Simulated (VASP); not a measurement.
# FeCuNi2 (R-3m) in VASP: single point with r2SCAN

Aim: the single point of FeCuNi2 with r2SCAN.

Everything below comes from runs of VASP 6.6.1. Logs are shortened: lines on timing, memory, paths and dates and some standing lists are left out, and cuts for length are marked.

### Step 1. The structure

The structure is trigonal, space group R-3m (No. 166). Conventional cell: a = 3.184 Å, b = 3.184 Å, c = 17.973 Å, α = 90.00°, β = 90.00°, γ = 120.00°. Around Cu (site symmetry -3m) lie 2 Ni at 2.00 Å. Fe (site symmetry -3m) is surrounded by 6 Ni at 2.09 Å. Around Ni (site symmetry 3m) lie 1 Cu at 2.00 Å and 3 Fe at 2.09 Å.

The cell was built by a generator and needn't be a form met in nature.

### Step 2. Single point, r2SCAN

Input file INCAR:

```
  PREC = Accurate
  ENCUT = 520
  EDIFF = 1E-6
  ISMEAR = -1
  SIGMA = 0.1
  LREAL = F
  LASPH = T
  NELM = 80
  ALGO = Normal
  ISIF = 2
  LWAVE = F
  LCHARG = F
  METAGGA = R2SCAN
  LMIXTAU = T
  NBANDS = 28
```

Input file KPOINTS:

```
regular mesh
0
Gamma
  10 10 10
```

Input file POSCAR:

```
FeCuNi2
1.0
    0.8086460000     -3.0790790000      0.0000000000
    0.0000000000      1.6457220000     -2.7251190000
    5.4578090000      3.0790790000      0.0000000000
Cu Fe Ni
1 1 2
Direct
    0.0000000000      0.0000000000      0.0000000000
    0.5000000000      0.5000000000      0.5000000000
    0.1111000000      0.8889000000      0.3333000000
    0.8889000000      0.1111000000      0.6667000000
```

Potentials or basis: VASP PAW PBE potentials, release 64 (Cu, Fe, Ni).

The run is started by

```console
$ cat potpaw_PBE.64/Cu/POTCAR potpaw_PBE.64/Fe/POTCAR potpaw_PBE.64/Ni/POTCAR > POTCAR
$ mpirun -np 1 vasp_std > vasp.out
```

OUTCAR:

```text
PREC = Accurate
   ENCUT = 520
   EDIFF = 1E-6
   ISMEAR = -1
   LREAL = F
   LASPH = T
   NELM = 80
   ISIF = 2
   METAGGA = R2SCAN

 ion  position               nearest neighbor table
   1  0.000  0.000  0.000-   3 2.00   4 2.00
   2  0.500  0.500  0.500-   3 2.09   4 2.09   4 2.09   3 2.09   3 2.09   4 2.09
   3  0.111  0.889  0.333-   1 2.00   2 2.09   2 2.09   2 2.09   4 2.71   4 2.71   4 2.71
   4  0.889  0.111  0.667-   1 2.00   2 2.09   2 2.09   2 2.09   3 2.71   3 2.71   3 2.71

  LATTYP: Found a trigonal (rhomboedric) cell.
 ALAT       =     6.2664555320
 COS(alpha) =     0.8709563121

  Lattice vectors:

 A1 = (   5.4578090000,   1.4333570000,   2.7251190000)
 A2 = (   6.2664550000,   0.0000000000,   0.0000000000)
 A3 = (   5.4578090000,   3.0790790000,   0.0000000000)

Analysis of symmetry for initial positions (statically):
=====================================================================
 Subroutine PRICEL returns:
 Original cell was already a primitive cell.

 Routine SETGRP: Setting up the symmetry group for a
 trigonal (rhombohedral) supercell.

 Subroutine GETGRP returns: Found 12 space group operations
 (whereof 12 operations were pure point group operations)
 out of a pool of 12 trial point group operations.

The static configuration has the point symmetry D_3d.

Analysis of symmetry for dynamics (positions and initial velocities):
=====================================================================
 Subroutine PRICEL returns:
 Original cell was already a primitive cell.

 Routine SETGRP: Setting up the symmetry group for a
 trigonal (rhombohedral) supercell.

 Subroutine GETGRP returns: Found 12 space group operations
 (whereof 12 operations were pure point group operations)
 out of a pool of 12 trial point group operations.

The dynamic configuration has the point symmetry D_3d.

 Subroutine INISYM returns: Found 12 space group operations
 (whereof 12 operations are pure point group operations),
 and found     1 'primitive' translations

----------------------------------------------------------------------------------------

                                     Primitive cell

  volume of cell :      52.5809

  direct lattice vectors                    reciprocal lattice vectors
     0.808646000 -3.079079000  0.000000000     0.159579858 -0.282862631 -0.170823092
     0.000000000  1.645722000 -2.725119000     0.000000000  0.000000000 -0.366956452
     5.457809000  3.079079000  0.000000000     0.159579858  0.041909809  0.025309682

  length of vectors
     3.183494282  3.183500348  6.266450875     0.366957120  0.366956452  0.166921368

  position of ions in fractional coordinates (direct lattice)
     0.000000000  0.000000000  0.000000000
     0.500000000  0.500000000  0.500000000
     0.111100000  0.888900000  0.333300000
     0.888900000  0.111100000  0.666700000

  ion indices of the primitive-cell ions
   primitive index   ion index
                 1           1
                 2           2
                 3           3
                 4           4

----------------------------------------------------------------------------------------

 KPOINTS: regular mesh

Automatic generation of k-mesh.
 Grid dimensions read from file:
 generate k-points for:   10   10   10

 Generating k-lattice:

  Cartesian coordinates                     Fractional coordinates (reciprocal lattice)
     0.015957986 -0.028286263 -0.017082309     0.100000000  0.000000000 -0.000000000
     0.000000000  0.000000000 -0.036695645     0.000000000  0.100000000  0.000000000
     0.015957986  0.004190981  0.002530968    -0.000000000  0.000000000  0.100000000

  Length of vectors
     0.036695712  0.036695645  0.016692137

  Shift w.r.t. Gamma in fractional coordinates (k-lattice)
     0.000000000  0.000000000  0.000000000

 Subroutine IBZKPT returns following result:
 ===========================================

 Found    116 irreducible k-points:

 Following reciprocal coordinates:
            Coordinates               Weight
  0.000000  0.000000  0.000000      1.000000
  0.100000  0.000000 -0.000000      6.000000
  0.200000  0.000000 -0.000000      6.000000
  0.300000  0.000000 -0.000000      6.000000
  0.400000  0.000000 -0.000000      6.000000
  0.500000  0.000000 -0.000000      3.000000
[... 16 lines left out ...]
  0.300000  0.300000 -0.000000      6.000000
  0.400000  0.300000 -0.000000     12.000000
 [... further k-points ...]
   k-points           NKPTS =    116   k-points in BZ     NKDIM =    116   number of bands    NBANDS=     28
   number of dos      NEDOS =    301   number of ions     NIONS =      4
   total plane-waves  NPLWV =  27648
   dimension x,y,z NGX =    24 NGY =   24 NGZ =   48
   dimension x,y,z NGXF=    48 NGYF=   48 NGZF=   96
   ions per type =               1   1   2
   NGX,Y,Z   is equivalent  to a cutoff of  12.53, 12.53, 12.73 a.u.
   NGXF,Y,Z  is equivalent  to a cutoff of  25.07, 25.07, 25.47 a.u.
 SYSTEM =  unknown system
   PREC   = accura    normal or accurate (medium, high low for compatibility)
   ISTART =      0    job   : 0-new  1-cont  2-samecut
   ICHARG =      2    charge: 1-file 2-atom 10-const
   ISPIN  =      1    spin polarized calculation?
   LNONCOLLINEAR =      F non collinear calculations
   LSORBIT =      F    spin-orbit coupling
   LASPH  =      T    aspherical Exc in radial PAW
   ENCUT  =  520.0 eV  38.22 Ry    6.18 a.u.   5.92  5.92 11.65*2*pi/ulx,y,z
   NELM   =     80;   NELMIN=  2; NELMDL= -5     # of ELM steps
   EDIFF  = 0.1E-05   stopping-criterion for ELM
   LREAL  =      F    real-space projection
   EDIFFG = 0.1E-04   stopping-criterion for IOM
   NSW    =      0    number of steps for IOM
   IBRION =     -1    ionic relax: 0-MD 1-quasi-New 2-CG
   NFREE  =      0    steps in history (QN), initial steepest desc. (CG)
   ISIF   =      2    stress and relaxation
   ISYM   =      2    0-nonsym 1-usesym 2-fastsym
   POTIM  = 0.5000    time-step for ionic-motion
   TEBEG  =    0.0;   TEEND  =   0.0 temperature during run
   PSTRESS=    0.0 pullay stress
   NELECT =      39.0000    total number of electrons
   NUPDOWN=      -1.0000    fix difference up-down
   EMIN   =  10.00;   EMAX   =-10.00  energy-range for DOS
   EFERMI =   0.00;   METHOD = LEGACY
   ISMEAR =    -1;   SIGMA  =   0.10  broadening in eV -4-tet -1-fermi 0-gaus
   EFERMI_NEDOS =   21; number of points for ismear=-14 and -15
   IALGO  =     38    algorithm
   IMIX   =      4    mixing-type and parameters
     AMIX     =   0.40;   BMIX     =  1.00
     AMIX_MAG =   1.60;   BMIX_MAG =  1.00
  volume/ion in A,a.u.               =      13.15        88.71
  Fermi-wavevector in a.u.,A,eV,Ry     =   1.481905  2.800394 29.878961  2.196042
  Thomas-Fermi vector in A             =   2.595757
   LORBIT       =      0    0 simple, 1 ext, 2 COOP (PROOUT), +10 PAW based schemes
   METAGGA = R2SCAN    functional components
   LHFCALC =     F    Hartree Fock is set to
   AEXX    =    0.0000 exact exchange contribution
   IVDW    =     0    specifies the selected vdW correction
   LEPSILON=     F    determine dielectric tensor
   LRPA    =     F    only Hartree local field effects (RPA)
 non-spin polarized calculation
  energy-cutoff  :      520.00
  volume of cell :       52.58
 maximum number of plane-waves:      1432
   NGX = 11   NGY = 11   NGZ = 23

 number of electron      38.9999988 magnetization

 Free energy of the ion-electron system (eV)
  ---------------------------------------------------
  ext. energy  EPLUGINS =         0.00000000
  ---------------------------------------------------
  free energy    TOTEN  =       -42.29668460 eV

  energy without entropy =      -42.12647332  energy(sigma->0) =      -42.21157896

 E-fermi :   6.2166     XC(G=0): -12.6774

 val. band max:        6.2154020264   @ k =  -0.2000   0.2000   0.0000
 cond. band min:       6.2187477236   @ k =   0.4000   0.0000  -0.0000
 fundamental gap:      0.0033456973
 Fermi energy:         6.2165528883

 k-point     1 :       0.0000    0.0000    0.0000
  band No.  band energies     occupation
      1      -2.2157      2.00000
      2       1.4902      2.00000
      3       1.4902      2.00000
      4       1.6957      2.00000
      5       1.9077      2.00000
      6       1.9769      2.00000
[... 20 lines left out ...]
     27      18.9334      0.00000
     28      21.1204      0.00000

 k-point     2 :       0.1000    0.0000   -0.0000
  band No.  band energies     occupation
      1      -2.0000      2.00000
      2       1.4505      2.00000
      3       1.5550      2.00000
      4       1.7006      2.00000
      5       1.7440      2.00000
      6       2.0132      2.00000
[... 20 lines left out ...]
     27      18.9474      0.00000
     28      19.5319      0.00000

 k-point     3 :       0.2000    0.0000   -0.0000
  band No.  band energies     occupation
      1      -1.3800      2.00000
      2       1.3627      2.00000
      3       1.6013      2.00000
      4       1.7242      2.00000
      5       1.7746      2.00000
      6       2.1155      2.00000
[... 20 lines left out ...]
     27      17.9321      0.00000
     28      18.1818      0.00000

 k-point     4 :       0.3000    0.0000   -0.0000
  band No.  band energies     occupation
      1      -0.4661      2.00000
      2       1.1904      2.00000
      3       1.6799      2.00000
      4       1.9084      2.00000
      5       1.9477      2.00000
      6       2.2507      2.00000
[... 20 lines left out ...]
     27      16.4256      0.00000
     28      16.9194      0.00000

 k-point     5 :       0.4000    0.0000   -0.0000
  band No.  band energies     occupation
      1       0.4377      2.00000
      2       1.0282      2.00000
      3       1.8601      2.00000
      4       2.0693      2.00000
      5       2.1896      2.00000
      6       2.4179      2.00000
[... 20 lines left out ...]
     27      14.1707      0.00000
     28      16.1577      0.00000

 k-point     6 :       0.5000    0.0000   -0.0000
  band No.  band energies     occupation
      1       0.8537      2.00000
      2       0.9176      2.00000
      3       2.0271      2.00000
      4       2.0996      2.00000
      5       2.4191      2.00000
      6       2.4378      2.00000
[... 463 lines left out ...]
      5       1.9439      2.00000
      6       2.0933      2.00000
[... 20 lines left out ...]
     27      15.7304      0.00000
     28      17.8846      0.00000

 k-point    22 :      -0.2000    0.2000    0.0000
  band No.  band energies     occupation
      1      -1.3353      2.00000
      2       1.3501      2.00000
      3       1.4956      2.00000
      4       1.7329      2.00000
      5       1.8397      2.00000
      6       2.1014      2.00000
[... 20 lines left out ...]
     27      16.2247      0.00000
     28      19.5776      0.00000

 k-point    23 :       0.3000    0.3000   -0.0000
  band No.  band energies     occupation
      1       0.9244      2.00000
      2       1.4970      2.00000
      3       1.8175      2.00000
      4       2.1747      2.00000
      5       2.2608      2.00000
      6       2.5543      2.00000
[... 20 lines left out ...]
     27      11.3918      0.00000
     28      14.3942      0.00000

 k-point    24 :       0.4000    0.3000   -0.0000
  band No.  band energies     occupation
      1       0.9586      2.00000
      2       1.5076      2.00000
      3       1.8103      2.00000
      4       2.1897      2.00000
      5       2.2895      2.00000
      6       2.6029      2.00000
[... 20 lines left out ...]
     27      12.6756      0.00000
     28      13.1854      0.00000

 [... further k-points ...]

------------------------ aborting loop because EDIFF is reached ----------------------------------------

  FORCE on cell =-STRESS in cart. coord.  units (eV):
  Direction    XX          YY          ZZ          XY          YZ          ZX
  --------------------------------------------------------------------------------------
  -------------------------------------------------------------------------------------
  Total       18.5880609      5.8638759      5.2650727      3.5892332      0.5692659      2.1675848
  in kB      566.3911251    178.6763704    160.4304218    109.3664286     17.3459289     66.0478138
  external PRESSURE =     301.8326391 kB  Pullay stress =       0.0000000 kB

 VOLUME and BASIS-vectors are now :
 -----------------------------------------------------------------------------
  energy-cutoff  :      520.00
  volume of cell :       52.58
      direct lattice vectors                 reciprocal lattice vectors
     0.808646000 -3.079079000  0.000000000     0.159579858 -0.282862631 -0.170823092
     0.000000000  1.645722000 -2.725119000     0.000000000  0.000000000 -0.366956452
     5.457809000  3.079079000  0.000000000     0.159579858  0.041909809  0.025309682

 POSITION                                       TOTAL-FORCE (eV/Angst)
 -----------------------------------------------------------------------------------
      0.00000      0.00000      0.00000         0.000000      0.000000      0.000000
      3.13323      0.82286     -1.36256         0.000000      0.000000      0.000000
      1.90893      2.14705     -2.42236         0.906629      0.238103      0.143794
      4.35753     -0.50133     -0.30276        -0.906629     -0.238103     -0.143794
 -----------------------------------------------------------------------------------
    total drift:                                0.000000      0.000000     -0.000000

  FREE ENERGIE OF THE ION-ELECTRON SYSTEM (eV)
  ---------------------------------------------------
  free  energy   TOTEN  =       -42.2966846049 eV

  energy  without entropy=      -42.1264733248  energy(sigma->0) =      -42.21157896
```

Wall time 4.1 min (1 thread of Intel Xeon 6975P-C (Granite Rapids), shared host); peak memory 0.31 GiB.

What came out:

- Free energy: -42.2967 eV
- Pressure: 30.2 GPa
- Largest force: 0.948 eV/Å
- Band gap on the k mesh: none (metal or under the smearing width)

Forces in eV/Å, atoms in the order of the input:
```
Cu   0.000  0.000  0.000
Fe   0.000  0.000  0.000
Ni   0.907  0.238  0.144
Ni  -0.907 -0.238 -0.144
```

Stress tensor (GPa, compression positive):
```
56.64 10.94  6.60
10.94 17.87  1.73
 6.60  1.73 16.04
```

Caveat: the pressure on the cell as given is tens of GPa; the PAW data sets were made with another functional, which shifts forces and pressure a little. Spin polarisation is off, so any magnetic state and its effect on volume and gap are missing.
